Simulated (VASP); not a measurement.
```
CELL_PARAMETERS angstrom
      0.00000     2.75187     2.75187
      2.75187     0.00000     2.75187
      2.75187     2.75187     0.00000
ATOMIC_POSITIONS crystal
  Yb 0.00000 0.00000 0.00000
```

Level of theory: PBE GGA, VASP's PBE PAW potentials (set 64) (plane waves; VASP 6.6.1). Numerical set-up: 300 eV cut-off, 7×7×7 Γ-centred mesh, Fermi-Dirac smearing of 0.10 eV, potentials Yb_2.

The 4f electrons are frozen in the core of the potential, which treats Yb as divalent with a filled, non-magnetic 4f shell, so the 4f levels are missing from the bands of this metal. Energy and stress use the plane-wave basis of the starting cell.

Task: The ions, cell shape and volume are relaxed. What does this cell relax into?

Result: 
```
CELL_PARAMETERS angstrom
      0.00000     2.72308     2.72308
      2.72308     0.00000     2.72308
      2.72308     2.72308     0.00000
ATOMIC_POSITIONS crystal
  Yb 0.00000 0.00000 0.00000
```
Space group Fm-3m (225), at a tolerance of 0.03 Å.

Task: How do energy and volume change from the first to the last step?

Result: The energy (σ→0) changes by -2.5 meV/atom and the volume by -3.1 %, in 3 ionic steps.

The structure comes from a computed database's Yb entry; how it stands against other phases isn't given here. This run relaxes it. Symmetry was kept, so distortions that lower it aren't found. The run is one of a series of settings (EDIFFG = -0.01, IBRION = 2, ISIF = 3, NSW = 50 against the base run), some of them coarse on purpose.
